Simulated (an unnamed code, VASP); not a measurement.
# Cross-check of Si2Ni between VASP and the unnamed code

One calculation is typed for both programs; each brings its own data sets. How far apart do they land? The structure shown is the end of the unnamed-code relaxation below.

Main program and level: unnamed code; plane waves, with VASP 6.6.1 beside it; PBEsol.

## 1. The structure

It takes space group I4/mmm (No. 139, tetragonal). Conventional cell: a = 3.859 Å, b = 3.859 Å, c = 5.229 Å, α = 90.00°, β = 90.00°, γ = 90.00°. Nearest to Ni lie 8 Si at 2.33 Å. Nearest to Si lie 4 Ni at 2.33 Å. Farther neighbours are not listed.

Structure file:

```cif
data_structure
_symmetry_space_group_name_H-M 'I4/mmm'
_symmetry_Int_Tables_number 139
_cell_length_a 3.8591
_cell_length_b 3.8591
_cell_length_c 5.2291
_cell_angle_alpha 90.000
_cell_angle_beta 90.000
_cell_angle_gamma 90.000
_cell_volume 77.87
loop_
_atom_site_label
_atom_site_type_symbol
_atom_site_symmetry_multiplicity
_atom_site_Wyckoff_symbol
_atom_site_fract_x
_atom_site_fract_y
_atom_site_fract_z
_atom_site_occupancy
Ni1 Ni 2 a 0.00000 0.00000 0.00000 1
Si1 Si 4 d 0.00000 0.50000 0.75000 1
```

## 2. The unnamed code: relaxation, PBEsol

The unnamed code runs on its PAW soft_1 files.

This run makes the geometry at which the two programs are then compared.

input.yaml reads:

```yaml
crystal:
  lattice:
    - [3.8405023475, 0.0, 0.0]
    - [0.0, 3.8405023475, 0.0]
    - [0.0, 0.0, 5.22913323]
  atoms:
    - { symbol: Ni, position: [0.0, 0.0, 0.0] }
    - { symbol: Ni, position: [0.5, 0.5, 0.5] }
    - { symbol: Si, position: [0.5, 0.0, 0.25] }
    - { symbol: Si, position: [0.5, 0.0, 0.75] }
    - { symbol: Si, position: [0.0, 0.5, 0.75] }
    - { symbol: Si, position: [0.0, 0.5, 0.25] }
kpoints:
  mp_grid: { grid: [11, 11, 8] }
scf:
  occupations: { method: fermi_dirac, width: 0.05 }
hamiltonian:
  xc: pbesol
  pseudopotentials: { kind: paw, paw: { folder: soft_1 }, xc_functional: pbe }
basis:
  ecutwfc: 600
output:
  forces: true
  stress: true
relax:
  f_tol: 0.005
  max_steps: 70
  cell: { stress_tol: 0.02, p_target: 0, fix: [c, alpha, beta, gamma] }
```

Command:

```console
$ dft run input.yaml --threads 4 --pin off --max-ram 10240MiB --backend cpu --events-out ev --progress --plain --runs-dir out
```

Numbers of over 12 decimals in the logs are rounded to 6 here.

The log of the run:

```text
Engine: dft, aarch64-unknown-linux-gnu
Pseudopotentials: kind: paw
Pseudopotential: Ni, paw, valence charge 18, recommended cutoff 420 eV (normal), soft_1/Ni.paw
Pseudopotential: Si, paw, valence charge 4, recommended cutoff 420 eV (normal), soft_1/Si.paw
Functional definition: PBEsol
  exchange = pbesol_x
  correlation = pbesol_c
Crystal: 6 atoms, lattice volume = 77.127 Å³
Basis set: ecut = 600 eV, 2573 PW (Γ), exchange–correlation on 64×64×90 points (8 copies of the dense FFT grid, shifted against one another)
Bands: 32, of which v1, the nominal top of the filled ones, is band 26 counted from 1 (25 counted from 0)
Symmetry: 32 space group operations
Space group: I4/mmm (ITA 139), of the structure as read, at distance tolerance 4.3e-5 Å
k-points: 105 of 968
Non-local potential: Ni, projectors of the file, l = 0: 3, l = 1: 2, l = 2: 3, l = 3: 1
Non-local potential: Si, projectors of the file, l = 0: 2, l = 1: 2, l = 2: 1
PAW form: soft (Blöchl's): semilocal exchange-correlation on the pseudo side does not see the compensation charge
PAW frozen core: Ni, regenerated for the run's functional, and the local potential with it (the file was generated under x = pbe(κ = 0.804, μ = 0.219515), c = pbe(β = 0.066725))
PAW frozen core: Si, regenerated for the run's functional, and the local potential with it (the file was generated under x = pbe(κ = 0.804, μ = 0.219515), c = pbe(β = 0.066725))
PAW one-centre angular grid: Ni, 590 points (default); XC on 64 Gauss nodes
PAW one-centre angular grid: Si, 110 points (default); XC on 64 Gauss nodes
Initial density: superposition of atomic densities (chi_scale 0.1, normalization cell, long waves kept (reshape's long-wave potential 0.00 eV rms))
Initial wavefunctions: pseudopotential atomic-orbital guess
Functional: x = pbesol(κ = 0.804, μ = 0.123457), c = pbesol(β = 0.046)
SCF iter   1: F=—  HF=-14100.333647 eV  |F-HF|=—  |Δ(HF+E_count)|=         —  Δρ=8.21e-2  dr2=7.08e0  ethr=3.10e-3  ⟨swp⟩=6.5  Hψ=16242  notcnv=0
preconditioner: auto → Kerker (q_TF=auto, 2.555 Å⁻¹)  [metal: Δε(μ)=0.018 eV  Ē_g=8.172 eV  σ=0.050 eV  W_gap=0.09  n_scr=20 (ndim 8)  ℏωp=25.4 eV  f_vac=0.000  D(μ)=1.35/eV (n_scr^D=6)]
SCF iter   2: F=—  HF=-14099.329515 eV  |F-HF|=—  |Δ(HF+E_count)|=    1.00e0  Δρ=3.88e-2  dr2=2.03e0  ethr=3.10e-3  ⟨swp⟩=2.5  Hψ=5779  notcnv=0  defer=71
SCF iter   3: F=—  HF=-14098.726618 eV  |F-HF|=—  |Δ(HF+E_count)|=   6.03e-1  Δρ=2.56e-2  dr2=5.16e-1  ethr=3.10e-3  ⟨swp⟩=2.4  Hψ=5890  notcnv=0  defer=71
SCF iter   4: F=—  HF=-14098.646317 eV  |F-HF|=—  |Δ(HF+E_count)|=   8.03e-2  Δρ=9.92e-3  dr2=5.61e-2  ethr=9.92e-4  ⟨swp⟩=2.7  Hψ=5740  notcnv=0  defer=45
SCF iter   5: F=—  HF=-14098.646589 eV  |F-HF|=—  |Δ(HF+E_count)|=   2.72e-4  Δρ=6.15e-3  dr2=2.47e-2  ethr=1.08e-4  ⟨swp⟩=2.2  Hψ=5302  notcnv=0  defer=42
SCF iter   6: F=—  HF=-14098.645726 eV  |F-HF|=—  |Δ(HF+E_count)|=   8.63e-4  Δρ=2.99e-3  dr2=6.08e-3  ethr=4.75e-5  ⟨swp⟩=1.0  Hψ=3318  notcnv=0  defer=42
SCF iter   7: F=—  HF=-14098.645199 eV  |F-HF|=—  |Δ(HF+E_count)|=   5.27e-4  Δρ=3.99e-4  dr2=1.26e-4  ethr=1.17e-5  ⟨swp⟩=1.1  Hψ=3419  notcnv=0  defer=42
SCF iter   8: F=—  HF=-14098.645209 eV  |F-HF|=—  |Δ(HF+E_count)|=   1.03e-5  Δρ=3.50e-5  dr2=1.07e-6  ethr=2.42e-7  ⟨swp⟩=2.1  Hψ=5297  notcnv=0  defer=42
SCF iter   9: F=—  HF=-14098.645277 eV  |F-HF|=—  |Δ(HF+E_count)|=   6.74e-5  Δρ=6.81e-6  dr2=2.78e-8  ethr=1.92e-10  ⟨swp⟩=3.6  Hψ=15236  notcnv=0
SCF iter  10: F=-14098.645277 eV  HF=-14098.645277 eV  |F-HF|=1.35e-10  |Δ(HF+E_count)|=   1.91e-9  Δρ=1.18e-6  dr2=5.53e-10  ethr=5.34e-11  ⟨swp⟩=2.2  Hψ=10924  notcnv=0
SCF 1 converged in 10 iterations: F = -14098.645277 eV  dr2 = 5.53e-10
  greatest PAW one-centre occupation: 1.000 electrons in one spin orbital (limit 2), on the Ni atom at site 1 (counted from 0), in its partial waves of l = 1
relax step   1: F+E_penalty+E_count = -14098.64527664 eV  Δ(F+E_penalty+E_count) = +0.000e0 eV  max|allowed force component| = 2.735e-29 eV/Å  Δτ_max = 0.0000 Å  P = +2.394 GPa  Ω = 77.127 Å³  fix = [c, alpha, beta, gamma]  reactions: c +3.675 GPa  (10 SCF iters, dr2 threshold 1.00e-7 eV, accepted)
[...]
relax step   2: F+E_penalty+E_count = -14098.64836846 eV  Δ(F+E_penalty+E_count) = -3.092e-3 eV  max|allowed force component| = 2.313e-17 eV/Å  Δτ_max = 0.0000 Å  P = +1.534 GPa  Ω = 77.516 Å³  energy of the carried Pulay correction = -5.109e-5 eV  fix = [c, alpha, beta, gamma]  reactions: c +2.929 GPa  (6 SCF iters, dr2 threshold 6.00e-7 eV, accepted)
[...]
relax step   3: F+E_penalty+E_count = -14098.64926974 eV  Δ(F+E_penalty+E_count) = -9.013e-4 eV  max|allowed force component| = 3.701e-17 eV/Å  Δτ_max = 0.0000 Å  P = +0.765 GPa  Ω = 77.874 Å³  energy of the carried Pulay correction = -9.774e-5 eV  fix = [c, alpha, beta, gamma]  reactions: c +2.261 GPa  (6 SCF iters, dr2 threshold 6.00e-7 eV, accepted)
[...]
relax step   4: F+E_penalty+E_count = -14098.64936606 eV  Δ(F+E_penalty+E_count) = -9.632e-5 eV  max|allowed force component| = 4.626e-18 eV/Å  Δτ_max = 0.0000 Å  P = +0.765 GPa  Ω = 77.874 Å³  fix = [c, alpha, beta, gamma]  reactions: c +2.261 GPa  stress off target by 1.71e-2 GPa on what of the cell is left free  SCF on the basis re-selected at this cell (its energy is not comparable with the rows above)  (7 SCF iters)
basis re-selected at this cell: Δ(F+E_penalty+E_count) = -9.632e-5 eV, ΔP = -0.000 GPa vs the last step (what re-selecting the basis moved, of the pressure what is left beyond the Pulay correction that the steps carried, after the strain that the cell walked since its last selection, with what the two solves' SCF thresholds leave and, on support functions, any second-order correction that the steps lacked; it is no m [...]
SCF converged after 7 iterations
Free energy (F): -14098.649366 eV
Harris-Foulkes:  -14098.649366 eV  (|F-HF|=5.46e-12)
Internal energy: -14098.636587 eV  (E = F + TS)
E sigma→0 (E₀):  -14098.642977 eV
Entropy (-TS):   -0.012779 eV (-2.130 meV/atom)
Fermi energy:    13.355589 eV
--- Per-component energies (eV) ---
  E_band       = -685.506744
  E_kinetic    = 860.553841
  E_local      = -8374.699675  (includes V_loc(G=0)·N_el)
  E_nonlocal   = -149.563966
  E_hartree    = 4332.084425
  E_xc         = -457.318966
  E_vxc        = -494.496925  (∫ρ·V_xc dr)
  E_paw        = -5229.525422  (= ΣΔE_a)
  E_vpaw       = -1191.469653  (= ΣTr[D̂ρ^β])
  E_aug_tail   = 0.000557  (compensation charges beyond the density's cutoff)
  E_ewald      = -5080.688203
  E_core_change = 0.520821  (= ΣΔE_core)
  E_smearing   = -0.012779  (= −TS)
  E_closure    = 0.000000  (closes the sum)
  Σ components = -14098.649366   (vs F -14098.649366, Δ=0.00e0)
--- Forces (eV/Å), atoms counted from 1 ---
  atom   1  Ni     0.00000000     0.00000000     0.00000000
  atom   2  Ni     0.00000000    -0.00000000    -0.00000000
  atom   3  Si     0.00000000    -0.00000000    -0.00000000
  atom   4  Si     0.00000000    -0.00000000     0.00000000
  atom   5  Si     0.00000000    -0.00000000    -0.00000000
  atom   6  Si     0.00000000    -0.00000000     0.00000000
  max |Σ_I F_I| component: 1.39e-17 eV/Å
--- Stress (GPa, compression-positive) ---
        0.017067       0.000000       0.000000
        0.000000       0.017067       0.000000
        0.000000       0.000000       2.261103
  P = ⅓ Tr σ = 0.7651 GPa (7.651 kbar)
--- Relaxed structure (3 steps of the walk, 3 accepted, 1 SCFs on fresh bases) ---
  F+E_penalty+E_count = -14098.64936606 eV   max|allowed force component| = 4.626e-18 eV/Å   (the final SCF, on the basis selected at the relaxed cell)
  cell:  # Å, volume = 77.8739 Å³
    - [3.859055, 0.0, 0.0]
    - [0.0, 3.859055, 0.0]
    - [0.0, 0.0, 5.22913323]
  atoms:
    - { symbol: Ni, position: [0, 0, 0] }
    - { symbol: Ni, position: [0.5, 0.5, 0.500000] }
    - { symbol: Si, position: [0.5, 0, 0.250000] }
    - { symbol: Si, position: [0.5, 0, 0.750000] }
    - { symbol: Si, position: [0, 0.5, 0.750000] }
    - { symbol: Si, position: [0, 0.5, 0.250000] }
```

The job ended after 26 s (4 threads of Arm Neoverse V1, shared host; peak memory 0.66 GiB).

Reading the cycles: dr2 is the Hartree energy of the density residual (eV), the measure of convergence; HF is the Harris–Foulkes estimate of the energy, which meets the free energy F at convergence.

## 3. VASP: single point, PBEsol, pair 1

The same cell, functional, mesh and smearing now go to VASP, with its own data sets.

Lines of VASP's logs that name or quote its potential files are left out.

INCAR reads:

```
SYSTEM = Si2Ni
PREC = Accurate
ENCUT = 600
EDIFF = 1E-06
NELM = 120
ISMEAR = -1
SIGMA = 0.05
LREAL = .FALSE.
ALGO = Normal
GGA = PS
NBANDS = 24
LASPH = .TRUE.
LORBIT = 11
LWAVE = .FALSE.
LCHARG = .FALSE.
ISIF = 2
GGA_COMPAT = .FALSE.
KPAR = 2
```

POSCAR reads:

```
Si2Ni
1.0
    3.8590552302      0.0000000000      0.0000000000
    0.0000000000      3.8590552302      0.0000000000
    0.0000000000      0.0000000000      5.2291332300
Ni Si
2 4
Direct
    0.0000000000      0.0000000000      0.0000000000
    0.5000000000      0.5000000000      0.5000000000
    0.5000000000      0.0000000000      0.2500000000
    0.5000000000      0.0000000000      0.7500000000
    0.0000000000      0.5000000000      0.7500000000
    0.0000000000      0.5000000000      0.2500000000
```

KPOINTS reads:

```
Automatic mesh
0
Gamma
11 11 8
0 0 0
```

The projector-augmented-wave data sets are Ni and Si (PBE family, release 64).

Command:

```console
$ mpirun -np 2 vasp_std
```

The log of the run:

```text
[banner, memory and clock lines left out]
running    2 mpi-ranks, on    1 nodes
 distrk:  each k-point on    1 cores,    2 groups
 distr:  one band on    1 cores,    1 groups

 POSCAR found type information on POSCAR NiSi
 POSCAR found :  2 types and       6 ions
|                                                                             |
|               ----> ADVICE to this user running VASP <----                  |
|                                                                             |
|     You enforced a specific xc type in the INCAR file but a different       |
|     [... a line on the potential file left out ...]
|     I HOPE YOU KNOW WHAT YOU ARE DOING!                                     |
|                                                                             |

 LDA part: xc-table for (Slater+PW92), standard interpolation
 POSCAR, INCAR and KPOINTS ok, starting setup
 FFT: planning ... GRIDC
 FFT: planning ... GRID_SOFT
 FFT: planning ... GRID
 WAVECAR not read
 entering main loop
       N       E                     dE             d eps       ncg     rms          rms(c)
DAV:   1     0.206301490809E+03    0.20630E+03   -0.16966E+04  5040   0.175E+03
DAV:   2    -0.266012041287E+02   -0.23290E+03   -0.22413E+03  5064   0.338E+02
DAV:   3    -0.420760098629E+02   -0.15475E+02   -0.15097E+02  6512   0.988E+01
DAV:   4    -0.425148403659E+02   -0.43883E+00   -0.43734E+00  6032   0.159E+01
DAV:   5    -0.425308183399E+02   -0.15978E-01   -0.15972E-01  6848   0.305E+00    0.245E+01
DAV:   6    -0.519428830770E+02   -0.94121E+01   -0.14113E+02  6208   0.209E+02    0.360E+01
DAV:   7    -0.382376806623E+02    0.13705E+02   -0.35914E+01  5912   0.127E+02    0.752E+00
DAV:   8    -0.380907471103E+02    0.14693E+00   -0.84843E+00  7616   0.371E+01    0.438E+00
DAV:   9    -0.379564627195E+02    0.13428E+00   -0.88951E-01  7040   0.143E+01    0.961E-01
DAV:  10    -0.379539997966E+02    0.24629E-02   -0.18413E-02  7040   0.159E+00    0.534E-01
DAV:  11    -0.379519226685E+02    0.20771E-02   -0.40020E-03  6248   0.364E-01    0.103E-01
DAV:  12    -0.379519872588E+02   -0.64590E-04   -0.34427E-04  7056   0.247E-01    0.822E-02
DAV:  13    -0.379519551233E+02    0.32135E-04   -0.24066E-04  7096   0.291E-01    0.195E-02
DAV:  14    -0.379519552542E+02   -0.13090E-06   -0.20684E-05  7208   0.626E-02    0.396E-03
DAV:  15    -0.379519553031E+02   -0.48901E-07   -0.45156E-07  3816   0.714E-03
   1 F= -.37951955E+02 E0= -.37945489E+02  d E =-.129318E-01
```

OUTCAR, selected parts (step 3):

```text
ion  position               nearest neighbor table
   1  0.000  0.000  0.000-   3 2.33   4 2.33   5 2.33   6 2.33   5 2.33   6 2.33   3 2.33   4 2.33

  LATTYP: Found a simple tetragonal cell.
 ALAT       =     3.8590552302
 C/A-ratio  =     1.3550293836

 Subroutine GETGRP returns: Found 16 space group operations
 (whereof 16 operations were pure point group operations)

The static configuration has the point symmetry D_4h.

 Found    105 irreducible k-points:

   k-points           NKPTS =    105   k-points in BZ     NKDIM =    105   number of bands    NBANDS=     24

   dimension x,y,z NGX =    32 NGY =   32 NGZ =   42
   dimension x,y,z NGXF=    64 NGYF=   64 NGZF=   84

   ENCUT  =  600.0 eV  44.10 Ry    6.64 a.u.   7.71  7.71 10.44*2*pi/ulx,y,z

   NELECT =      36.0000    total number of electrons

 k-points in reciprocal lattice and weights: Automatic mesh
   0.00000000  0.00000000  0.00000000       0.001
   0.09090909  0.00000000  0.00000000       0.004
   0.18181818  0.00000000  0.00000000       0.004
   0.27272727  0.00000000  0.00000000       0.004
   0.36363636  0.00000000  0.00000000       0.004
   0.45454545  0.00000000  0.00000000       0.004
   0.09090909  0.09090909  0.00000000       0.004
   0.18181818  0.09090909  0.00000000       0.008
   0.27272727  0.09090909  0.00000000       0.008
[...]
0.45454545  0.36363636  0.50000000       0.008
   0.45454545  0.45454545  0.50000000       0.004

 average (electrostatic) potential at core
       1 -81.9818       2 -81.9818       3 -79.4442       4 -79.4442       5 -79.4442
       6 -79.4442

 E-fermi :  10.5604

 k-point     1 :       0.0000    0.0000    0.0000
  band No.  band energies     occupation
    ...
     13       7.0316      2.00000
     14       7.1305      2.00000
     15       7.3762      2.00000
     16       9.9745      1.99998
     17      10.4297      1.86351
     18      11.7217      0.00000
     19      11.9378      0.00000
     20      12.4877      0.00000
     21      12.4877      0.00000
     22      12.6457      0.00000
    ...

 k-point     2 :       0.0909    0.0000    0.0000
  band No.  band energies     occupation
    ...
     13       7.0278      2.00000
     14       7.3399      2.00000
     15       7.4345      2.00000
     16      10.1137      1.99974
     17      10.3528      1.96904
     18      11.0420      0.00013
     19      11.8369      0.00000
     20      11.9870      0.00000
     21      12.5143      0.00000
     22      12.5611      0.00000
    ...

 k-point     3 :       0.1818    0.0000    0.0000
  band No.  band energies     occupation
    ...
     14       7.5587      2.00000
     15       7.6121      2.00000
     16       9.8305      2.00000
     17       9.8715      2.00000
     18      10.3726      1.95432
     19      11.7453      0.00000
     20      12.1068      0.00000
     21      12.5973      0.00000
     22      12.8658      0.00000
     23      13.4508      0.00000
    ...

  Total        0.0511225      0.0511225      1.1312834      0.0000000      0.0000000     -0.0000000
  in kB        1.0517943      1.0517943     23.2750327      0.0000000      0.0000000     -0.0000000
  external PRESSURE =       8.4595404 kB  Pullay stress =       0.0000000 kB

  energy-cutoff  :      600.00
  volume of cell :       77.87
      direct lattice vectors                 reciprocal lattice vectors
     3.859055230  0.000000000  0.000000000     0.259130782  0.000000000  0.000000000
     0.000000000  3.859055230  0.000000000     0.000000000  0.259130782  0.000000000
     0.000000000  0.000000000  5.229133230     0.000000000  0.000000000  0.191236283

 POSITION                                       TOTAL-FORCE (eV/Angst)
 -----------------------------------------------------------------------------------
      0.00000      0.00000      0.00000        -0.000000      0.000000     -0.000000
      1.92953      1.92953      2.61457         0.000000     -0.000000      0.000000
      1.92953      0.00000      1.30728        -0.000000      0.000000      0.000000
      1.92953      0.00000      3.92185        -0.000000      0.000000     -0.000000
      0.00000      1.92953      3.92185        -0.000000      0.000000     -0.000000
      0.00000      1.92953      1.30728        -0.000000      0.000000     -0.000000
 -----------------------------------------------------------------------------------
    total drift:                                0.000000      0.000000     -0.000000

  FREE ENERGIE OF THE ION-ELECTRON SYSTEM (eV)
  ---------------------------------------------------
  free  energy   TOTEN  =       -37.9519553031 eV

  energy  without entropy=      -37.9390234753  energy(sigma->0) =      -37.94548939

 total charge
# of ion       s       p       d       tot
------------------------------------------
    1        0.571   0.826   8.464   9.861
    2        0.571   0.826   8.464   9.861
    3        0.737   0.854   0.000   1.591
    4        0.737   0.854   0.000   1.591
    5        0.737   0.854   0.000   1.591
    6        0.737   0.854   0.000   1.591
--------------------------------------------------
tot          4.091   5.068  16.928  26.088

[... 3 further parts left out ...]
```

This run has no spin polarisation, so a moment on Ni, if there is one, isn't seen.

## 4. Comparison

Known differences besides the potentials themselves: the data sets hold 52 valence electrons in the unnamed code (on its PAW soft_1 files) and 36 in VASP; the unnamed code makes its cores anew for this functional, VASP keeps those of its PBE data sets; the unnamed code's pressure holds a Pulay correction, VASP's none. Total energies have different zeros and are not compared.

Compared:

| quantity | unnamed code | VASP | difference |
| --- | --- | --- | --- |
| pressure (GPa) | 0.77 | 0.85 | -0.08 |

(Part 1 of 2 ends here.)

[Lines on the potential files, build, host, timing and source positions are cut from VASP's logs without a mark.]

[Logs are printed without paths, hosts, clocks, repeated set-up lines and the standing remarks that a program may print on its own settings, such as how far it seeks lower states.]

[Hosts, paths, dates, database ids (printed as entryN), source tags and the programs' standing remarks are cut or masked in the printed files.]

[VASP runs that did not converge can be left out without a line of their own.]
